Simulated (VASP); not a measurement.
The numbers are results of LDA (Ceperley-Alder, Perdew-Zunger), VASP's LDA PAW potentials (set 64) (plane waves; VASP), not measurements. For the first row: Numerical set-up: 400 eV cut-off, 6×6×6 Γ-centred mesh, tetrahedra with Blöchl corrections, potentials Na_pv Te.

```json
[
 {"system": "Na$_{2}$Te (space group Fm-3m)", "energy (eV/atom)": "-3.1637"},
 {"system": "Na (bcc)", "energy (eV/atom)": "-1.4532"},
 {"system": "Te (trig)", "energy (eV/atom)": "-3.8022"}
]
```

The references are the elements' solids at the same level; no temperature or zero-point terms are added.   Spin-orbit coupling is left out.

Problem. What is the formation energy per atom of Na₂Te?

Solution. The references average (2×(-1.4532) + 1×(-3.8022))/3 = -2.2362 eV, so the formation energy is -3.1637 − (-2.2362) = -0.927 eV/atom.
